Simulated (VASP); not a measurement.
OSZICAR of a VASP run on ZrSe2:

OSZICAR:
```
       N       E                     dE             d eps       ncg     rms          rms(c)
DAV:   1     0.108291507882E+03    0.10829E+03   -0.89616E+03   176   0.791E+02
DAV:   2    -0.920600820356E+01   -0.11750E+03   -0.11665E+03   176   0.208E+02
DAV:   3    -0.208063725233E+02   -0.11600E+02   -0.11582E+02   224   0.539E+01
DAV:   4    -0.210158667225E+02   -0.20949E+00   -0.20939E+00   184   0.744E+00
DAV:   5    -0.210206582863E+02   -0.47916E-02   -0.47915E-02   216   0.940E-01    0.146E+01
DAV:   6    -0.194927557511E+02    0.15279E+01   -0.65028E+00   128   0.140E+01    0.597E+00
DAV:   7    -0.194153566445E+02    0.77399E-01   -0.53990E-01   168   0.431E+00    0.212E+00
DAV:   8    -0.194143540890E+02    0.10026E-02   -0.76385E-02   184   0.163E+00    0.479E-01
DAV:   9    -0.194127345325E+02    0.16196E-02   -0.71887E-03   176   0.639E-01    0.192E-01
DAV:  10    -0.194118845928E+02    0.84994E-03   -0.13833E-03   192   0.236E-01    0.788E-02
DAV:  11    -0.194117289155E+02    0.15568E-03   -0.10135E-04   192   0.603E-02    0.288E-02
DAV:  12    -0.194114606045E+02    0.26831E-03   -0.47301E-04   184   0.821E-02    0.260E-02
DAV:  13    -0.194116047054E+02   -0.14410E-03   -0.94165E-05   168   0.451E-02    0.157E-02
DAV:  14    -0.194116243607E+02   -0.19655E-04   -0.29250E-05   168   0.208E-02    0.117E-02
DAV:  15    -0.194117162400E+02   -0.91879E-04   -0.18629E-05   176   0.148E-02    0.622E-03
DAV:  16    -0.194117581822E+02   -0.41942E-04   -0.13738E-06   152   0.535E-03    0.488E-03
DAV:  17    -0.194118336511E+02   -0.75469E-04   -0.84307E-06   160   0.851E-03    0.862E-04
DAV:  18    -0.194118494700E+02   -0.15819E-04   -0.10200E-06   152   0.285E-03    0.458E-04
DAV:  19    -0.194118564206E+02   -0.69506E-05   -0.57594E-07   128   0.193E-03    0.452E-04
DAV:  20    -0.194118577331E+02   -0.13124E-05   -0.93009E-08   128   0.859E-04    0.732E-05
DAV:  21    -0.194118579501E+02   -0.21706E-06   -0.13192E-08   128   0.411E-04
   1 F= -.19411858E+02 E0= -.19410616E+02  d E =-.248477E-02
```

Q: Which electronic solver shows in the log?

A: It is blocked Davidson (ALGO = Normal, or the opening steps of other solvers). The INCAR had ALGO = Normal.

Q: Can the final energy be trusted as converged?

A: Only in the electronic loop: self-consistency was reached, but one log can't show convergence with the k-mesh (a coarse 4×4×1 here) or the cutoff (300 eV). It stopped with EDIFF = 1E-6, NELM = 100 (PBE GGA, plane waves, VASP's PBE PAW potentials (set 64)).  The cell holds a wide vacuum, so values per volume refer to the whole cell.

The cell is a sheet with vacuum, built from a generated structure.
